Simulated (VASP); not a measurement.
Here is the system:

```
CELL_PARAMETERS angstrom
      0.00000     3.15950     3.15950
      3.15950     0.00000     3.15950
      3.15950     3.15950     0.00000
ATOMIC_POSITIONS crystal
  Sb 0.50000 0.50000 0.50000
  Nd 0.00000 0.00000 0.00000
```
Starting moments (μB, in the order of the record's atoms Sb Nd): 0.0 3.0.

Calculation: PBEsol GGA, VASP's PBE PAW potentials (set 64) (plane waves; VASP). Settings: 300 eV cut-off, 6×6×6 Γ-centred mesh, Fermi-Dirac smearing of 0.050 eV, potentials Sb Nd.

At this cut-off the stress carries a Pulay error, which pulls relaxed volumes low.

Task: The ions, cell shape and volume are relaxed. Give the cell that the relaxation ends in.

Result: 
```
CELL_PARAMETERS angstrom
      0.00000     3.14494     3.14494
      3.14494     0.00000     3.14494
      3.14494     3.14494     0.00000
ATOMIC_POSITIONS crystal
  Sb 0.50000 0.50000 0.50000
  Nd 0.00000 0.00000 0.00000
```
Space group Fm-3m (225), at a tolerance of 0.03 Å. The cell ends with 3.10 μB, on the sites -0.07 2.97 μB.

Task: How do energy and volume change from the first to the last step?

Result: The energy (σ→0) changes by -1.0 meV/atom and the volume by -1.4 %, in 9 ionic steps.

The structure comes from a measured NdSb entry (Fm-3m) of the Crystallography Open Database, whose conditions weren't checked. This run relaxes it. Symmetry was kept, so distortions that lower it aren't found. The run is one of a series of settings (EDIFFG = -0.01, IBRION = 2, ISIF = 3, NSW = 50 against the base run), some of them coarse on purpose.
